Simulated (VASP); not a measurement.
# LuCrO4: a series over U

What does DFT+U do to LuCrO4? The start is a cell from a database of measured crystal structures.

Program: VASP 6.6.1. Level of theory: PBEsol, spin-polarised from a ferromagnetic start; plane waves and PAW (Lu, Cr, O), in the first sound run; inputs show where later runs differ. Results are calculated unless marked as measured.

## (1) Starting point

Symmetry: I4_1/amd, No. 141, tetragonal system. Conventional cell: a = 7.019 Å, b = 7.019 Å, c = 6.190 Å, α = 90.00°, β = 90.00°, γ = 90.00°. Nearest to Lu lie 8 O at 2.30 to 2.41 Å. Cr has 4 O at 1.64 Å nearest. Nearest to O lie 1 Cr at 1.64 Å and 2 Lu at 2.30 to 2.41 Å. Farther neighbours and most contacts between anions are not listed.

As a file:

```xyz
12
Lattice="-3.5093 3.5093 3.0950 3.5093 -3.5093 3.0950 3.5093 3.5093 -3.0950" Properties=species:S:1:pos:R:3 pbc="T T T"
Lu    0.0000    3.5093    1.5475
Lu    0.0000    0.0000    0.0000
Cr    3.5093    0.0000    1.5475
Cr    0.0000    0.0000    3.0950
O     1.2633    0.0000    4.1411
O     3.5093    1.2633    2.5936
O     2.2460    3.5093    1.0461
O     3.5093   -1.2633    2.5936
O     4.7726    0.0000    0.5014
O     3.5093    2.2460   -1.0461
O     2.2460    0.0000    0.5014
O     0.0000    1.2633    2.0489
```

## (2) Series over U, start order fm, U 0

U penalises partly filled orbitals; repeating the run over U shows how far moments and gap depend on it.

File INCAR:

```
SYSTEM = LuCrO4
PREC = Normal
ENCUT = 480
EDIFF = 1E-06
NELM = 150
ISMEAR = 0
SIGMA = 0.05
LREAL = .FALSE.
ALGO = Normal
GGA = PS
NBANDS = 66
ISPIN = 2
MAGMOM = 0 0 3 3 0 0 0 0 0 0 0 0
LASPH = .TRUE.
LMAXMIX = 4
LORBIT = 11
LWAVE = .FALSE.
LCHARG = .FALSE.
KPAR = 2
AMIX = 0.2
BMIX = 1E-04
AMIX_MAG = 0.8
BMIX_MAG = 1E-04
NEDOS = 1200
```

File POSCAR:

```
LuCrO4
1.0
   -3.5093000000      3.5093000000      3.0950000000
    3.5093000000     -3.5093000000      3.0950000000
    3.5093000000      3.5093000000     -3.0950000000
Lu Cr O
2 2 8
Direct
    0.7500000000      0.2500000000      0.5000000000
    0.0000000000      0.0000000000      0.0000000000
    0.2500000000      0.7500000000      0.5000000000
    0.5000000000      0.5000000000      0.0000000000
    0.6690000000      0.8490000000      0.1800000000
    0.5990000000      0.9190000000      0.6800000000
    0.6690000000      0.4890000000      0.8200000000
    0.2390000000      0.9190000000      0.3200000000
    0.0810000000      0.7610000000      0.6800000000
    0.1510000000      0.3310000000      0.8200000000
    0.0810000000      0.4010000000      0.3200000000
    0.5110000000      0.3310000000      0.1800000000
```

File KPOINTS:

```
Automatic mesh
0
Gamma
4 4 4
0 0 0
```

PAW data sets: Lu, Cr and O (PBE family, release 64).

Started as:

```bash
mpirun -np 2 vasp_std
```

The program printed:

```text
[banner, memory and clock lines left out]
running    2 mpi-ranks, on    1 nodes
 distrk:  each k-point on    1 cores,    2 groups
 distr:  one band on    1 cores,    1 groups

 POSCAR found type information on POSCAR LuCrO
 POSCAR found :  3 types and      12 ions
|                                                                             |
|               ----> ADVICE to this user running VASP <----                  |
|                                                                             |
|     You enforced a specific xc type in the INCAR file but a different       |
|     [... a line on the potential file left out ...]
|     I HOPE YOU KNOW WHAT YOU ARE DOING!                                     |
|                                                                             |

 LDA part: xc-table for (Slater+PW92), standard interpolation
 POSCAR, INCAR and KPOINTS ok, starting setup
 FFT: planning ... GRIDC
 FFT: planning ... GRID_SOFT
 FFT: planning ... GRID
 WAVECAR not read
 entering main loop
       N       E                     dE             d eps       ncg     rms          rms(c)
DAV:   1     0.139608395780E+04    0.13961E+04   -0.42097E+04  5346   0.468E+03
DAV:   2     0.270261955986E+03   -0.11258E+04   -0.10480E+04  4368   0.885E+02
DAV:   3    -0.734402379142E+02   -0.34370E+03   -0.32561E+03  3948   0.290E+02
DAV:   4    -0.120808020133E+03   -0.47368E+02   -0.46624E+02  4426   0.109E+02
DAV:   5    -0.124198030287E+03   -0.33900E+01   -0.33552E+01  5682   0.288E+01    0.826E+01
DAV:   6    -0.102448518466E+03    0.21750E+02   -0.48969E+01  5830   0.632E+01    0.320E+01
DAV:   7    -0.102182677213E+03    0.26584E+00   -0.15254E+01  5928   0.504E+01    0.312E+01
DAV:   8    -0.102034509284E+03    0.14817E+00   -0.49173E+00  6320   0.280E+01    0.153E+01
DAV:   9    -0.102172665133E+03   -0.13816E+00   -0.16764E+00  5632   0.249E+01    0.892E+00
DAV:  10    -0.101892070411E+03    0.28059E+00   -0.60297E-01  5742   0.137E+01    0.161E+00
DAV:  11    -0.101893345646E+03   -0.12752E-02   -0.12169E-01  4976   0.384E+00    0.749E-01
DAV:  12    -0.101896051924E+03   -0.27063E-02   -0.88923E-03  6006   0.113E+00    0.338E-01
DAV:  13    -0.101896591338E+03   -0.53941E-03   -0.38669E-03  5088   0.455E-01    0.207E-01
DAV:  14    -0.101896717246E+03   -0.12591E-03   -0.17479E-03  5142   0.604E-01    0.120E-01
DAV:  15    -0.101896675220E+03    0.42027E-04   -0.30104E-04  5280   0.568E-01    0.550E-02
DAV:  16    -0.101896677053E+03   -0.18337E-05   -0.10004E-04  5816   0.313E-01    0.346E-02
DAV:  17    -0.101896680934E+03   -0.38809E-05   -0.67096E-05  6120   0.158E-01    0.970E-03
DAV:  18    -0.101896684063E+03   -0.31287E-05   -0.47695E-05  4568   0.134E-01    0.514E-03
DAV:  19    -0.101896684965E+03   -0.90170E-06   -0.11131E-05  2912   0.352E-02    0.426E-03
DAV:  20    -0.101896685031E+03   -0.66171E-07   -0.26765E-06  2680   0.257E-02
   1 F= -.10189669E+03 E0= -.10189261E+03  d E =-.815544E-02  mag=     1.9690
```

Elapsed: 2.1 min, on 2 MPI ranks of AMD EPYC 7R43, shared host; peak memory 0.6 GiB.

The logs omit lines about the potential files and the build; timing stands in the text.

OUTCAR, selected parts (step 2):

```text
ion  position               nearest neighbor table
   1  0.750  0.250  0.500-   5 2.30   7 2.30  10 2.30  12 2.30   9 2.41   8 2.41   6 2.41  11 2.41
                             3 3.10   3 3.10
   2  0.000  0.000  0.000-   6 2.30   8 2.30   9 2.30  11 2.30  12 2.41   7 2.41   5 2.41  10 2.41
                             4 3.10   4 3.10
   3  0.250  0.750  0.500-   6 1.64   8 1.64   9 1.64  11 1.64   1 3.10   1 3.10
   4  0.500  0.500  0.000-   5 1.64   7 1.64  10 1.64  12 1.64   2 3.10   2 3.10
   5  0.669  0.849  0.180-   4 1.64   1 2.30   2 2.41
   6  0.599  0.919  0.680-   3 1.64   2 2.30   1 2.41
   7  0.669  0.489  0.820-   4 1.64   1 2.30   2 2.41
   8  0.239  0.919  0.320-   3 1.64   2 2.30   1 2.41
   9  0.081  0.761  0.680-   3 1.64   2 2.30   1 2.41
  10  0.151  0.331  0.820-   4 1.64   1 2.30   2 2.41
  11  0.081  0.401  0.320-   3 1.64   2 2.30   1 2.41
  12  0.511  0.331  0.180-   4 1.64   1 2.30   2 2.41

  LATTYP: Found a body centered tetragonal cell.
 ALAT       =     7.0186000000
 C/A-ratio  =     0.8819422677

 Subroutine GETGRP returns: Found 16 space group operations
 (whereof  8 operations were pure point group operations)

The static configuration has the point symmetry D_2d.
 The point group associated with its full space group is D_4h.

 Found     13 irreducible k-points:

   k-points           NKPTS =     13   k-points in BZ     NKDIM =     13   number of bands    NBANDS=     66

   dimension x,y,z NGX =    32 NGY =   32 NGZ =   32
   dimension x,y,z NGXF=    64 NGYF=   64 NGZF=   64

   ENCUT  =  480.0 eV  35.28 Ry    5.94 a.u.  10.45 10.45 10.45*2*pi/ulx,y,z

   NELECT =     110.0000    total number of electrons

 k-points in reciprocal lattice and weights: Automatic mesh
   0.00000000  0.00000000  0.00000000       0.016
   0.25000000  0.00000000  0.00000000       0.125
   0.50000000  0.00000000  0.00000000       0.062
   0.25000000  0.25000000  0.00000000       0.125
   0.50000000  0.25000000  0.00000000       0.250
  -0.25000000  0.25000000  0.00000000       0.062
   0.50000000  0.50000000  0.00000000       0.031
   0.25000000  0.25000000  0.25000000       0.031
  -0.25000000  0.25000000  0.25000000       0.062
   0.50000000  0.50000000  0.25000000       0.062
  -0.25000000  0.50000000  0.25000000       0.125
  -0.25000000 -0.25000000  0.25000000       0.031
   0.50000000  0.50000000  0.50000000       0.016

 average (electrostatic) potential at core
       1 -34.1613       2 -34.1613       3 -47.5132       4 -47.5132       5 -73.1954
       6 -73.1954       7 -73.1954       8 -73.1954       9 -73.1954      10 -73.1954
      11 -73.1954      12 -73.1954

 E-fermi :   3.3293

 spin component 1
 k-point     1 :       0.0000    0.0000    0.0000
  band No.  band energies     occupation
    ...
     52       0.0477      1.00000
     53       0.0477      1.00000
     54       0.3380      1.00000
     55       2.4089      1.00000
     56       2.9044      1.00000
     57       3.5330      0.00000
     58       3.6401      0.00000
     59       4.0863      0.00000
     60       5.2045      0.00000
     61       5.4657      0.00000
    ...

 k-point     2 :       0.2500    0.0000    0.0000
  band No.  band energies     occupation
    ...
     52      -0.0097      1.00000
     53       0.1074      1.00000
     54       0.2858      1.00000
     55       2.8106      1.00000
     56       3.0788      1.00000
     57       3.5050      0.00000
     58       3.5999      0.00000
     59       4.3878      0.00000
     60       4.8102      0.00000
     61       5.2906      0.00000
    ...

 k-point     3 :       0.5000    0.0000    0.0000
  band No.  band energies     occupation
    ...
     52      -0.3959      1.00000
     53       0.1672      1.00000
     54       0.1932      1.00000
     55       3.2506      0.98701
     56       3.3017      0.78301
     57       3.4425      0.00069
     58       3.5126      0.00000
     59       4.3590      0.00000
     60       4.7330      0.00000
     61       5.2538      0.00000
    ...

 k-point     4 :       0.2500    0.2500    0.0000
  band No.  band energies     occupation
    ...
     52      -0.0594      1.00000
     53      -0.0341      1.00000
     54       0.1861      1.00000
     55       3.2771      0.93021
     56       3.3034      0.76853
     57       3.4514      0.00028
     58       3.4805      0.00001
     59       4.3445      0.00000
     60       4.7887      0.00000
     61       5.2140      0.00000
    ...

 k-point     5 :       0.5000    0.2500    0.0000
  band No.  band energies     occupation
    ...
     52      -0.1191      1.00000
     53      -0.0946      1.00000
     54       0.1252      1.00000
     55       3.1433      1.00000
     56       3.2370      0.99551
     57       3.3551      0.23303
     58       3.5767      0.00000
     59       4.3765      0.00000
     60       4.6581      0.00000
     61       5.1048      0.00000
    ...

 k-point     6 :      -0.2500    0.2500    0.0000
  band No.  band energies     occupation
    ...
     52      -0.0649      1.00000
     53       0.0241      1.00000
     54       0.2310      1.00000
     55       2.7143      1.00000
     56       2.9882      1.00000
     57       3.3919      0.03836
     58       3.6716      0.00000
     59       4.2085      0.00000
     60       5.0571      0.00000
     61       5.1412      0.00000
    ...

  Total        7.1874042      7.1874042      8.9944232      0.0000000     -0.0000000      0.0000000
  in kB       75.5302659     75.5302659     94.5196849      0.0000000     -0.0000000      0.0000000
  external PRESSURE =      81.8600722 kB  Pullay stress =       0.0000000 kB

  energy-cutoff  :      480.00
  volume of cell :      152.46
      direct lattice vectors                 reciprocal lattice vectors
    -3.509300000  3.509300000  3.095000000     0.000000000  0.142478557  0.161550889
     3.509300000 -3.509300000  3.095000000     0.142478557  0.000000000  0.161550889
     3.509300000  3.509300000 -3.095000000     0.142478557  0.142478557  0.000000000

 POSITION                                       TOTAL-FORCE (eV/Angst)
 -----------------------------------------------------------------------------------
     -0.00000      3.50930      1.54750         0.000000      0.000000     -0.000000
      0.00000      0.00000      0.00000         0.000000      0.000000     -0.000000
      3.50930     -0.00000      1.54750         0.000000      0.000000     -0.000000
      0.00000      0.00000      3.09500         0.000000      0.000000     -0.000000
      1.26335      0.00000      4.14111         2.694606      0.000000      2.170151
      3.50930      1.26335      2.59361         0.000000      2.694606      2.170151
      2.24595      3.50930      1.04611        -2.694606      0.000000      2.170151
      3.50930     -1.26335      2.59361         0.000000     -2.694606      2.170151
      4.77265      0.00000      0.50139         2.694606      0.000000     -2.170151
      3.50930      2.24595     -1.04611         0.000000     -2.694606     -2.170151
      2.24595      0.00000      0.50139        -2.694606     -0.000000     -2.170151
      0.00000      1.26335      2.04889         0.000000      2.694606     -2.170151
 -----------------------------------------------------------------------------------
    total drift:                               -0.000000     -0.000000      0.000000

  FREE ENERGIE OF THE ION-ELECTRON SYSTEM (eV)
  ---------------------------------------------------
  free  energy   TOTEN  =      -101.8966850309 eV

  energy  without entropy=     -101.8885295938  energy(sigma->0) =     -101.89260731

 total charge
# of ion       s       p       d       f       tot
--------------------------------------------------
    1        2.178   6.097   0.742  14.115  23.132
    2        2.178   6.097   0.742  14.115  23.132
    3        0.767   1.306   5.152   0.000   7.226
    4        0.767   1.306   5.152   0.000   7.226
    5        1.574   3.460   0.000   0.000   5.034
    6        1.574   3.460   0.000   0.000   5.034
    7        1.574   3.460   0.000   0.000   5.034
    8        1.574   3.460   0.000   0.000   5.034
    9        1.574   3.460   0.000   0.000   5.034
   10        1.574   3.460   0.000   0.000   5.034
   11        1.574   3.460   0.000   0.000   5.034
   12        1.574   3.460   0.000   0.000   5.034
--------------------------------------------------
tot         18.479  42.488  11.789  28.229 100.986

 magnetization (x)
# of ion       s       p       d       f       tot
--------------------------------------------------
    1        0.011   0.002   0.024   0.001   0.039
    2        0.011   0.002   0.024   0.001   0.039
    3        0.005   0.004   0.831   0.000   0.840
    4        0.005   0.004   0.831   0.000   0.840
    5       -0.000   0.004   0.000   0.000   0.003
    6       -0.000   0.004   0.000   0.000   0.003
    7       -0.000   0.004   0.000   0.000   0.003
    8       -0.000   0.004   0.000   0.000   0.003
    9       -0.000   0.004   0.000   0.000   0.003
   10       -0.000   0.004   0.000   0.000   0.003
   11       -0.000   0.004   0.000   0.000   0.003
   12       -0.000   0.004   0.000   0.000   0.003
--------------------------------------------------
tot          0.030   0.040   1.711   0.003   1.784

[... 6 further parts left out ...]
```

The magnetic state follows from one typed start and may not be the lowest. The k-mesh is coarse for a metal. The PAW data sets were made with PBE, which is usual practice but a small mismatch for other functionals. Oxides and halides of Cr are often magnetic insulators, and a metal at this level, without U or exact exchange, may be an artefact, though some of them are metals in fact. The data set Cr keeps the semicore shell frozen, which is cheaper and a little less accurate.

Numbers from this step:

* electronic cycles: 20
* electrons: 110
* free energy (TOTEN): -101.8967 eV
* energy at zero smearing: -101.8926 eV
* Fermi energy: 3.329 eV
* moment of the cell, from the last line of the log: 1.969 μB
* labelled metallic, from the levels on this mesh: yes

Spin moment in the PAW sphere by atom:

| atom | spin moment in the PAW sphere (μB) |
| --- | --- |
| Lu1 | 0.039 |
| Lu2 | 0.039 |
| Cr3 | 0.840 |
| Cr4 | 0.840 |
| O5 | 0.003 |
| O6 | 0.003 |
| O7 | 0.003 |
| O8 | 0.003 |
| O9 | 0.003 |
| O10 | 0.003 |
| O11 | 0.003 |
| O12 | 0.003 |

Force by atom:

| atom | x (eV/Å) | y (eV/Å) | z (eV/Å) | size |
| --- | --- | --- | --- | --- |
| Lu1 | 0.00 | 0.00 | 0.00 | 0.00 |
| Lu2 | 0.00 | 0.00 | 0.00 | 0.00 |
| Cr3 | 0.00 | 0.00 | 0.00 | 0.00 |
| Cr4 | 0.00 | 0.00 | 0.00 | 0.00 |
| O5 | 2.69 | 0.00 | 2.17 | 3.46 |
| O6 | 0.00 | 2.69 | 2.17 | 3.46 |
| O7 | -2.69 | 0.00 | 2.17 | 3.46 |
| O8 | 0.00 | -2.69 | 2.17 | 3.46 |
| O9 | 2.69 | 0.00 | -2.17 | 3.46 |
| O10 | 0.00 | -2.69 | -2.17 | 3.46 |
| O11 | -2.69 | 0.00 | -2.17 | 3.46 |
| O12 | 0.00 | 2.69 | -2.17 | 3.46 |

Energy at zero smearing: -101.89261 eV.

(Continued in part 2 of 4.)

[Lines on the potential files, build, host, timing and source positions are cut from VASP's logs without a mark.]

[Logs are printed without paths, hosts, clocks, repeated set-up lines and the standing remarks that a program may print on its own settings, such as how far it seeks lower states.]

[Hosts, paths, dates, database ids (printed as entryN), source tags and the programs' standing remarks are cut or masked in the printed files.]

[In band tables of VASP the shares of atoms and orbitals are scaled to a sum of 1 inside the atoms' spheres.]

[Runs that stopped without an error message from VASP are left out.]
